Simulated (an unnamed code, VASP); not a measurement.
## CdBr in VASP and in the unnamed code

File INCAR:

```
SYSTEM = CdBr
  PREC = Accurate
  ENCUT = 600
  EDIFF = 1E-6
  ISMEAR = -1
  SIGMA = 0.05
  LREAL = .False.
  LASPH = .True.
  NELM = 60
  ALGO = Normal
  ISIF = 3
  LWAVE = .False.
  LCHARG = .False.
  IBRION = 2
  NSW = 60
  EDIFFG = -0.01
```

KPOINTS

```
regular mesh
0
Gamma
  6 6 6
  0 0 0
```

Contents of POSCAR:

```
CdBr
1.0
    0.0000000000      3.0723910300      3.0723910300
    3.0723910300      0.0000000000      3.0723910300
    3.0723910300      3.0723910300      0.0000000000
Cd Br
1 1
Direct
    0.0000000000      0.0000000000      0.0000000000
    0.5000000000      0.5000000000      0.5000000000
```

File input.yaml:

```yaml
crystal:
  lattice:
    - [0.0, 3.07239103, 3.07239103]
    - [3.07239103, 0.0, 3.07239103]
    - [3.07239103, 3.07239103, 0.0]
  atoms:
    - { symbol: Cd, position: [0.0, 0.0, 0.0] }
    - { symbol: Br, position: [0.5, 0.5, 0.5] }
hamiltonian:
  xc: lda
  pseudopotentials: { kind: paw }
kpoints:
  mp_grid: { grid: [6, 6, 6] }
scf:
  occupations: { method: fermi_dirac, width: 0.05 }
output:
  forces: true
  stress: true
  eigenvalues: true
  write_density: true
  write_potential: true
  elf: true
  volumetric_format: npy
relax:
  f_tol: 0.01
  max_steps: 40
  cell: { stress_tol: 0.05 }
```

The cell was built by a generator and needn't be a form met in nature.

Alike in both runs: task relaxation of cell and atoms; functional LDA; k mesh 6 × 6 × 6; occupations fermi-dirac, width 0.05 eV; no spin polarisation.

|  | VASP | unnamed code |
| --- | --- | --- |
| version | VASP 6.6.1 | unnamed code |
| potentials or method | VASP PAW LDA potentials, release 64 (Cd, Br) | unnamed-code PAW |
| plane-wave cutoff (eV) | 600 | 420 |
| valence electrons in the cell | 19 | 27 |

```csv
,VASP,unnamed code,unnamed code less VASP
"gap on the k mesh at the Fermi level, each at its own relaxed structure (eV)",none,none,-
relaxed volume (Å³/atom),26.65,26.51,-0.143
relaxed cell length with the largest relative difference (Å),4.224,4.217,-0.0076
energy change over the relaxation (meV/atom),-22,-24,-2.2
```

A gap of «none» marks a metal or a gap that the smearing closes. The two sets of potentials don't hold the same shells in valence.

Caveats: an odd number of electrons without spin polarisation forces a metal; a magnetic or distorted state may lie lower; the plane-wave basis is chosen anew once the cell has moved, so the energies of steps on either side of that aren't comparable (unnamed code); the PAW data sets come from PBE, with cores solved anew for the run's functional, which leaves a small shift of forces and pressure (unnamed code).

Run times:

|  | VASP | unnamed code |
| --- | --- | --- |
| wall time | not given | 2.8 s |
| run on | 1 core | 2 threads |
| processor | AMD EPYC 9R45 (Zen 5) | Arm Neoverse V2 |
| launch command | `mpirun -np 1 vasp_std > vasp.out` | `dft run input.yaml --threads 2 --pin off --max-ram 5632MiB --backend cpu --events-out ev --progress --plain --runs-dir out` |

Each time is that of a single run on a host shared with other jobs, which can slow it. The unnamed code's time covers its whole relaxation, of 5 steps. The unnamed code was a development build.
